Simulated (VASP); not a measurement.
# SrCa (Pm-3m) in VASP: a series of runs, part 2 of 2

VASP 6.6.1. Earlier steps stand in the parts before.

### Step 3. Single point, PBE

This run uses another cell than the first one, of 48.35 Å³/atom.

INCAR reads:

```
PREC = Accurate
ENCUT = 500
EDIFF = 1E-6
ISMEAR = -1
SIGMA = 0.05
LREAL = F
LASPH = T
NELM = 120
ALGO = Normal
ISIF = 2
LWAVE = F
LCHARG = F
GGA = PE
NBANDS = 17
GGA_COMPAT = F
```

KPOINTS reads:

```
regular mesh
0
Gamma
  10 10 10
```

POSCAR reads:

```
SrCa
1.0
    4.5898789151      0.0000000000      0.0000000000
    0.0000000000      4.5898789151      0.0000000000
    0.0000000000      0.0000000000      4.5898789151
Sr Ca
1 1
Direct
    0.0000000000      0.0000000000      0.0000000000
    0.5000000000      0.5000000000      0.5000000000
```

Potentials or basis: VASP PAW PBE potentials, release 64 (Sr_sv, Ca_sv).

The run is started by

```
cat potpaw_PBE.64/Sr_sv/POTCAR potpaw_PBE.64/Ca_sv/POTCAR > POTCAR
mpirun -np 1 vasp_std > vasp.out
```

OUTCAR:

```text
PREC = Accurate
   ENCUT = 500
   EDIFF = 1E-6
   ISMEAR = -1
   LREAL = F
   LASPH = T
   NELM = 120
   ISIF = 2
   GGA = PE

 ion  position               nearest neighbor table
   1  0.000  0.000  0.000-   2 3.97   2 3.97   2 3.97   2 3.97   2 3.97   2 3.97   2 3.97   2 3.97

   2  0.500  0.500  0.500-   1 3.97   1 3.97   1 3.97   1 3.97   1 3.97   1 3.97   1 3.97   1 3.97

  LATTYP: Found a simple cubic cell.
 ALAT       =     4.5898789151

[... 666 lines left out ...]

 [... further k-points ...]

------------------------ aborting loop because EDIFF is reached ----------------------------------------

  FORCE on cell =-STRESS in cart. coord.  units (eV):
  Direction    XX          YY          ZZ          XY          YZ          ZX
  --------------------------------------------------------------------------------------
  -------------------------------------------------------------------------------------
  Total       -0.0745554     -0.0745554     -0.0745554     -0.0000000     -0.0000000     -0.0000000
  in kB       -1.2353378     -1.2353378     -1.2353378     -0.0000000     -0.0000000     -0.0000000
  external PRESSURE =      -1.2353378 kB  Pullay stress =       0.0000000 kB

 VOLUME and BASIS-vectors are now :
 -----------------------------------------------------------------------------
  energy-cutoff  :      500.00
  volume of cell :       96.69
      direct lattice vectors                 reciprocal lattice vectors
     4.589878915  0.000000000  0.000000000     0.217870671  0.000000000  0.000000000
     0.000000000  4.589878915  0.000000000     0.000000000  0.217870671  0.000000000
     0.000000000  0.000000000  4.589878915     0.000000000  0.000000000  0.217870671

 POSITION                                       TOTAL-FORCE (eV/Angst)
 -----------------------------------------------------------------------------------
      0.00000      0.00000      0.00000         0.000000      0.000000      0.000000
      2.29494      2.29494      2.29494         0.000000      0.000000      0.000000
 -----------------------------------------------------------------------------------
    total drift:                                0.000000      0.000000      0.000000

  FREE ENERGIE OF THE ION-ELECTRON SYSTEM (eV)
  ---------------------------------------------------
  free  energy   TOTEN  =        -3.5275626784 eV

  energy  without entropy=       -3.5002688467  energy(sigma->0) =       -3.51391576
```

OSZICAR:

```text
N       E                     dE             d eps       ncg     rms          rms(c)
DAV:   1     0.136100725231E+03    0.13610E+03   -0.93503E+03  1904   0.101E+03
DAV:   2     0.391193379444E+01   -0.13219E+03   -0.13033E+03  2306   0.265E+02
DAV:   3    -0.334113549792E+01   -0.72531E+01   -0.71841E+01  3603   0.465E+01
DAV:   4    -0.352737598144E+01   -0.18624E+00   -0.18593E+00  2567   0.674E+00
DAV:   5    -0.353258833944E+01   -0.52124E-02   -0.52111E-02  3159   0.852E-01    0.121E+01
DAV:   6    -0.352657775903E+01    0.60106E-02   -0.24516E-02  2695   0.141E+00    0.696E+00
DAV:   7    -0.352781224956E+01   -0.12345E-02   -0.30992E-02  2747   0.173E+00    0.330E-01
DAV:   8    -0.352748815887E+01    0.32409E-03   -0.32656E-03  2962   0.393E-01    0.106E-01
DAV:   9    -0.352754740275E+01   -0.59244E-04   -0.19483E-04  3039   0.716E-02    0.427E-02
DAV:  10    -0.352756317165E+01   -0.15769E-04   -0.30829E-05  2548   0.438E-02    0.104E-02
DAV:  11    -0.352756267838E+01    0.49327E-06   -0.23388E-06  2567   0.103E-02
   1 F= -.35275627E+01 E0= -.35139158E+01  d E =-.272938E-01
```

It took 40 s on 1 thread of Intel Xeon 8481C, shared host; peak memory 0.26 GiB.

What came out:

| Quantity | Value |
| --- | --- |
| Free energy | -3.5276 eV |
| Pressure | -0.1 GPa |
| Band gap on the k mesh | zero (bands 10 and 11 overlap by 0.22 eV) |

### Step 4. Single point, PBE

This run uses another cell than the first one, of 47.39 Å³/atom.

INCAR reads:

```
SYSTEM = SrCa
PREC     = Accurate       ! precision mode
ENCUT    = 500            ! plane-wave cutoff, eV
EDIFF    = 1E-6           ! SCF threshold, eV
ISMEAR   = -1             ! smearing method
SIGMA    = 0.05           ! smearing width, eV
LREAL    = .False.        ! projectors in reciprocal space
LASPH    = .True.         ! aspherical terms in the spheres
NELM     = 120            ! most SCF steps
ALGO     = Normal         ! electronic algorithm
ISIF     = 2              ! what is computed and relaxed
LWAVE    = .False.        ! write WAVECAR
LCHARG   = .False.        ! write CHGCAR
GGA      = PE             ! functional
NBANDS   = 17             ! bands
GGA_COMPAT= .False.
```

KPOINTS reads:

```
Automatic mesh
0
Gamma
  10 10 10
  0 0 0
```

POSCAR reads:

```
SrCa
1.0
    4.5593804801      0.0000000000      0.0000000000
    0.0000000000      4.5593804801      0.0000000000
    0.0000000000      0.0000000000      4.5593804801
Sr Ca
1 1
Direct
    0.0000000000      0.0000000000      0.0000000000
    0.5000000000      0.5000000000      0.5000000000
```

Potentials or basis: VASP PAW PBE potentials, release 64 (Sr_sv, Ca_sv).

The run is started by

```
cat potpaw_PBE.64/Sr_sv/POTCAR potpaw_PBE.64/Ca_sv/POTCAR > POTCAR
mpirun -np 1 vasp_std > vasp.out
```

OUTCAR:

```text
SYSTEM = SrCa
   PREC = Accurate
   ENCUT = 500
   EDIFF = 1E-6
   ISMEAR = -1
   LREAL = .False.
   LASPH = .True.
   NELM = 120
   ISIF = 2
   GGA = PE

 ion  position               nearest neighbor table
   1  0.000  0.000  0.000-   2 3.95   2 3.95   2 3.95   2 3.95   2 3.95   2 3.95   2 3.95   2 3.95

   2  0.500  0.500  0.500-   1 3.95   1 3.95   1 3.95   1 3.95   1 3.95   1 3.95   1 3.95   1 3.95

  LATTYP: Found a simple cubic cell.
 ALAT       =     4.5593804801

[... 668 lines left out ...]

------------------------ aborting loop because EDIFF is reached ----------------------------------------

  FORCE on cell =-STRESS in cart. coord.  units (eV):
  Direction    XX          YY          ZZ          XY          YZ          ZX
  --------------------------------------------------------------------------------------
  -------------------------------------------------------------------------------------
  Total        0.0846049      0.0846049      0.0846049      0.0000000      0.0000000     -0.0000000
  in kB        1.4301734      1.4301734      1.4301734      0.0000000      0.0000000     -0.0000000
  external PRESSURE =       1.4301734 kB  Pullay stress =       0.0000000 kB

 VOLUME and BASIS-vectors are now :
 -----------------------------------------------------------------------------
  energy-cutoff  :      500.00
  volume of cell :       94.78
      direct lattice vectors                 reciprocal lattice vectors
     4.559380480  0.000000000  0.000000000     0.219328043  0.000000000  0.000000000
     0.000000000  4.559380480  0.000000000     0.000000000  0.219328043  0.000000000
     0.000000000  0.000000000  4.559380480     0.000000000  0.000000000  0.219328043

 POSITION                                       TOTAL-FORCE (eV/Angst)
 -----------------------------------------------------------------------------------
      0.00000      0.00000      0.00000         0.000000      0.000000      0.000000
      2.27969      2.27969      2.27969         0.000000      0.000000      0.000000
 -----------------------------------------------------------------------------------
    total drift:                                0.000000      0.000000      0.000000

  FREE ENERGIE OF THE ION-ELECTRON SYSTEM (eV)
  ---------------------------------------------------
  free  energy   TOTEN  =        -3.5271695261 eV

  energy  without entropy=       -3.5010930098  energy(sigma->0) =       -3.51413127
```

OSZICAR:

```text
N       E                     dE             d eps       ncg     rms          rms(c)
DAV:   1     0.141006424126E+03    0.14101E+03   -0.94218E+03  1904   0.102E+03
DAV:   2     0.414812943960E+01   -0.13686E+03   -0.13502E+03  2341   0.272E+02
DAV:   3    -0.333615861018E+01   -0.74843E+01   -0.74468E+01  3619   0.476E+01
DAV:   4    -0.352822210048E+01   -0.19206E+00   -0.19187E+00  2541   0.715E+00
DAV:   5    -0.353426649220E+01   -0.60444E-02   -0.60428E-02  3229   0.951E-01    0.123E+01
DAV:   6    -0.352678216437E+01    0.74843E-02   -0.25382E-02  2639   0.143E+00    0.704E+00
DAV:   7    -0.352743382590E+01   -0.65166E-03   -0.31363E-02  2726   0.173E+00    0.329E-01
DAV:   8    -0.352709772341E+01    0.33610E-03   -0.33332E-03  2956   0.399E-01    0.109E-01
DAV:   9    -0.352715467980E+01   -0.56956E-04   -0.18213E-04  3045   0.721E-02    0.443E-02
DAV:  10    -0.352717004407E+01   -0.15364E-04   -0.29611E-05  2562   0.429E-02    0.919E-03
DAV:  11    -0.352716952605E+01    0.51801E-06   -0.24224E-06  2534   0.104E-02
   1 F= -.35271695E+01 E0= -.35141313E+01  d E =-.260765E-01
```

stdout:

```text
POSCAR found type information on POSCAR SrCa
 POSCAR found :  2 types and       2 ions
 scaLAPACK will be used
 LDA part: xc-table for (Slater+PW92), standard interpolation
 POSCAR, INCAR and KPOINTS ok, starting setup
 FFT: planning ... GRIDC
 FFT: planning ... GRID_SOFT
 FFT: planning ... GRID
 WAVECAR not read
 entering main loop
```

Wall time 47 s (1 thread of Intel Xeon 8481C, shared host); peak memory 0.26 GiB.

Results:

```
Free energy            : -3.5272 eV
Pressure               : 0.1 GPa
Band gap on the k mesh : zero (bands 10 and 11 overlap by 0.24 eV)
```

Levels at points of the mesh, in eV from the Fermi level:
```tsv
k point	band 8	band 9	band 10	band 11	band 12	band 13
(0.00, 0.00, 0.00)	-18.31	-3.88	-0.09	-0.09	2.27	2.27
(0.50, 0.00, 0.00)	-18.31	-1.94	-1.85	1.24	1.39	2.05
(0.50, 0.50, 0.00)	-18.30	-1.16	-0.81	0.14	0.14	1.25
(0.50, 0.50, 0.50)	-18.36	0.07	0.07	0.07	0.59	0.59
```

### Step 5. The runs side by side

| cell | gap on the mesh (eV) | pressure (GPa) |
| --- | --- | --- |
| a = 4.575 Å, 2 atoms | none | 0.0 |
| a = 4.590 Å, 2 atoms | none | -0.1 |
| a = 4.559 Å, 2 atoms | none | 0.1 |

Alike in all rows: task single point; level PBE; potentials or basis VASP PAW PBE potentials, release 64 (Sr_sv, Ca_sv); no spin polarisation; k mesh 10 × 10 × 10; cutoff (eV) 500; smearing fermi-dirac 0.05 eV.

Absolute energies hang on the potentials; compare differences alone.
